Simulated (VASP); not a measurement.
Output of a VASP run:

OUTCAR:
```
 ion  position               nearest neighbor table
   1  0.000  0.500  0.500-   6 2.25   7 2.25   8 2.25   9 2.25  10 2.25  11 2.25
   2  0.500  0.000  0.500-   5 2.25   7 2.25   8 2.25   9 2.25  11 2.25  12 2.25
   3  0.000  0.000  0.000-   5 2.25   6 2.25   9 2.25  10 2.25  11 2.25  12 2.25
   4  0.500  0.500  0.000-   5 2.25   6 2.25   7 2.25   8 2.25  10 2.25  12 2.25
   5  0.617  0.883  0.117-  12 2.19   3 2.25   4 2.25   2 2.25
   6  0.117  0.617  0.883-  10 2.19   3 2.25   4 2.25   1 2.25
   7  0.617  0.617  0.617-   8 2.19   2 2.25   4 2.25   1 2.25
   8  0.383  0.383  0.383-   7 2.19   2 2.25   4 2.25   1 2.25
   9  0.883  0.117  0.617-  11 2.19   2 2.25   3 2.25   1 2.25
  10  0.883  0.383  0.117-   6 2.19   3 2.25   4 2.25   1 2.25
  11  0.117  0.883  0.383-   9 2.19   2 2.25   3 2.25   1 2.25
  12  0.383  0.117  0.883-   5 2.19   3 2.25   4 2.25   2 2.25
  LATTYP: Found a simple cubic cell.
 ALAT       =     5.4012363228
 Subroutine PRICEL returns:
 Original cell was already a primitive cell.
 Subroutine GETGRP returns: Found 24 space group operations
The static configuration has the point symmetry S_6 .
 The point group associated with its full space group is T_h .
The dynamic configuration has the point symmetry S_6 .
 Subroutine INISYM returns: Found 24 space group operations
 Subroutine IBZKPT returns following result:
 Found     11 irreducible k-points:

 Following reciprocal coordinates:
            Coordinates               Weight
  0.000000  0.000000  0.000000      1.000000
  0.200000  0.000000  0.000000      6.000000
  0.400000  0.000000  0.000000      6.000000
  0.200000  0.200000  0.000000     12.000000
  0.400000  0.200000  0.000000     12.000000
 -0.200000  0.400000  0.000000     12.000000
  0.400000  0.400000  0.000000     12.000000
  0.200000  0.200000  0.200000      8.000000
  0.400000  0.200000  0.200000     24.000000
  0.400000  0.400000  0.200000     24.000000
  0.400000  0.400000  0.400000      8.000000
   k-points           NKPTS =     11   k-points in BZ     NKDIM =     11   number of bands    NBANDS=     48
   number of dos      NEDOS =    601   number of ions     NIONS =     12
   total plane-waves  NPLWV =  46656
   dimension x,y,z NGX =    36 NGY =   36 NGZ =   36
   dimension x,y,z NGXF=    72 NGYF=   72 NGZF=   72
   ions per type =               4   8
   PREC   = accura    normal or accurate (medium, high low for compatibility)
   ISTART =      0    job   : 0-new  1-cont  2-samecut
   ICHARG =      2    charge: 1-file 2-atom 10-const
   ISPIN  =      1    spin polarized calculation?
   LNONCOLLINEAR =      F non collinear calculations
   LSORBIT =      F    spin-orbit coupling
   INIWAV =      1    electr: 0-lowe 1-rand  2-diag
   ENCUT  =  400.0 eV  29.40 Ry    5.42 a.u.   8.81  8.81  8.81*2*pi/ulx,y,z
   NELM   =    100;   NELMIN=  2; NELMDL= -5     # of ELM steps
   EDIFF  = 0.1E-06   stopping-criterion for ELM
   LREAL  =      F    real-space projection
   NLSPLINE    = F    spline interpolate recip. space projectors
   LMAXMIX     =    4 max onsite mixed and CHGCAR
   VOSKOWN=      0    Vosko Wilk Nusair interpolation
   EDIFFG = 0.1E-05   stopping-criterion for IOM
   NSW    =      0    number of steps for IOM
   NBLOCK =      1;   KBLOCK =      1    inner block; outer block
   IBRION =     -1    ionic relax: 0-MD 1-quasi-New 2-CG
   NFREE  =      0    steps in history (QN), initial steepest desc. (CG)
   ISIF   =      2    stress and relaxation
   ISYM   =      2    0-nonsym 1-usesym 2-fastsym
   TEIN   =    0.0    initial temperature
   TEBEG  =    0.0;   TEEND  =   0.0 temperature during run
   SMASS  =  -3.00    Nose mass-parameter (am)
   PSTRESS=    0.0 pullay stress
   NELECT =      80.0000    total number of electrons
   EFERMI =   0.00;   METHOD = LEGACY
   ISMEAR =    -5;   SIGMA  =   0.20  broadening in eV -4-tet -1-fermi 0-gaus
   IALGO  =     38    algorithm
   LDIAG  =      T    sub-space diagonalisation (order eigenvalues)
   IMIX   =      4    mixing-type and parameters
     AMIX     =   0.40;   BMIX     =  1.00
     AMIX_MAG =   1.60;   BMIX_MAG =  1.00
     AMIN     =   0.10
   GGA     = PE    functional components
   VOSKOWN =     0    Vosko Wilk Nusair interpolation
...
```

### OSZICAR
```
       N       E                     dE             d eps       ncg     rms          rms(c)
DAV:   1     0.717922622631E+03    0.71792E+03   -0.29013E+04  1056   0.143E+03
DAV:   2     0.387436566112E+02   -0.67918E+03   -0.65709E+03  1056   0.399E+02
DAV:   3    -0.702095021289E+02   -0.10895E+03   -0.10224E+03  1560   0.159E+02
DAV:   4    -0.782315992345E+02   -0.80221E+01   -0.79205E+01  1552   0.461E+01
DAV:   5    -0.784807367385E+02   -0.24914E+00   -0.24762E+00  1616   0.885E+00    0.396E+01
DAV:   6    -0.967134095265E+02   -0.18233E+02   -0.25391E+02  1648   0.141E+02    0.508E+01
DAV:   7    -0.708610520881E+02    0.25852E+02   -0.12054E+02  1624   0.145E+02    0.147E+01
DAV:   8    -0.726855373037E+02   -0.18245E+01   -0.22090E+01  1432   0.194E+01    0.939E+00
DAV:   9    -0.721463524126E+02    0.53918E+00   -0.20350E+00  1600   0.133E+01    0.329E+00
DAV:  10    -0.721184687587E+02    0.27884E-01   -0.48125E-01  1688   0.386E+00    0.970E-01
DAV:  11    -0.721145447862E+02    0.39240E-02   -0.33446E-02  1560   0.144E+00    0.345E-01
DAV:  12    -0.721142188433E+02    0.32594E-03   -0.33253E-03  1488   0.356E-01    0.186E-01
DAV:  13    -0.721140018122E+02    0.21703E-03   -0.76596E-04  1728   0.168E-01    0.702E-02
DAV:  14    -0.721139851279E+02    0.16684E-04   -0.97802E-05  1536   0.564E-02    0.204E-02
DAV:  15    -0.721139876885E+02   -0.25606E-05   -0.71810E-06  1400   0.232E-02    0.141E-02
DAV:  16    -0.721139880603E+02   -0.37175E-06   -0.51238E-07  1088   0.638E-03    0.827E-03
DAV:  17    -0.721139877239E+02    0.33638E-06   -0.81984E-07  1472   0.512E-03    0.190E-03
DAV:  18    -0.721139876810E+02    0.42884E-07   -0.95026E-08   792   0.190E-03
   1 F= -.72113988E+02 E0= -.72113988E+02  d E =0.000000E+00
```

**OUTCAR**
```
------------------------ aborting loop because EDIFF is reached ----------------------------------------
  FORCE on cell =-STRESS in cart. coord.  units (eV):
  Direction    XX          YY          ZZ          XY          YZ          ZX
  --------------------------------------------------------------------------------------
  Total        0.1757078      0.1757078      0.1757078     -0.0000000      0.0000000     -0.0000000
  in kB        1.7865780      1.7865780      1.7865780     -0.0000000      0.0000000     -0.0000000
  external PRESSURE =       1.7865780 kB  Pullay stress =       0.0000000 kB
  volume of cell :      157.57
      direct lattice vectors                 reciprocal lattice vectors
     5.401236323  0.000000000  0.000000000     0.185142797  0.000000000  0.000000000
     0.000000000  5.401236323  0.000000000     0.000000000  0.185142797  0.000000000
     0.000000000  0.000000000  5.401236323     0.000000000  0.000000000  0.185142797
  FREE ENERGIE OF THE ION-ELECTRON SYSTEM (eV)
  ---------------------------------------------------
  free  energy   TOTEN  =       -72.1139876810 eV

  energy  without entropy=      -72.1139876810  energy(sigma->0) =      -72.11398768

 total charge

# of ion       s       p       d       tot
------------------------------------------
    1        0.429   0.640   6.499   7.568
    2        0.429   0.640   6.499   7.568
    3        0.429   0.640   6.499   7.568
    4        0.429   0.640   6.499   7.568
    5        1.349   2.295   0.000   3.643
    6        1.349   2.295   0.000   3.643
    7        1.349   2.295   0.000   3.643
    8        1.349   2.295   0.000   3.643
    9        1.349   2.295   0.000   3.643
   10        1.349   2.295   0.000   3.643
   11        1.349   2.295   0.000   3.643
   12        1.349   2.295   0.000   3.643
--------------------------------------------------
tot         12.506  20.918  25.996  59.420
```
(Selected blocks of OUTCAR.)

**POSCAR**
```
FeS2
1
    5.4012363228     0.0000000000     0.0000000000
    0.0000000000     5.4012363228     0.0000000000
    0.0000000000     0.0000000000     5.4012363228
Fe S
4 8
Direct
  0.0000000000   0.5000000000   0.5000000000
  0.5000000000   0.0000000000   0.5000000000
  0.0000000000   0.0000000000   0.0000000000
  0.5000000000   0.5000000000   0.0000000000
  0.6169058922   0.8830941078   0.1169058922
  0.1169058922   0.6169058922   0.8830941078
  0.6169058922   0.6169058922   0.6169058922
  0.3830941078   0.3830941078   0.3830941078
  0.8830941078   0.1169058922   0.6169058922
  0.8830941078   0.3830941078   0.1169058922
  0.1169058922   0.8830941078   0.3830941078
  0.3830941078   0.1169058922   0.8830941078
```

Write an INCAR and KPOINTS that could have produced this output.

One answer among several that fit: the input of the run itself, PBE GGA, plane waves, VASP's PBE PAW potentials (set 64).

KPOINTS:
```
Automatic mesh
0
Gamma
 5 5 5
```

**INCAR**
```
NEDOS  =  601
LORBIT  =  11
NELM  =  100   # most electronic steps
EDIFF  =  1E-7   # SCF stop (eV)
ISMEAR  =  -5   # tetrahedra, Bloechl
LASPH  =  .TRUE.   # aspherical one-centre terms
ISIF  =  2
LWAVE  =  .FALSE.
GGA  =  PE   # PBE
LCHARG  =  .TRUE.
ENCUT  =  400   # plane-wave cut-off (eV)
LREAL  =  .FALSE.
LMAXMIX  =  4   # l cut-off of mixed one-centre charges
PREC  =  Accurate
ALGO  =  Normal
SYSTEM  =  FeS2
```

POTCAR, in this order: Fe S (PBE.64 set). Program: vasp_std.

The compound is FeS2 in the pyrite structure. It was relaxed first. The run is not spin-polarised, so no magnetic state was tried.
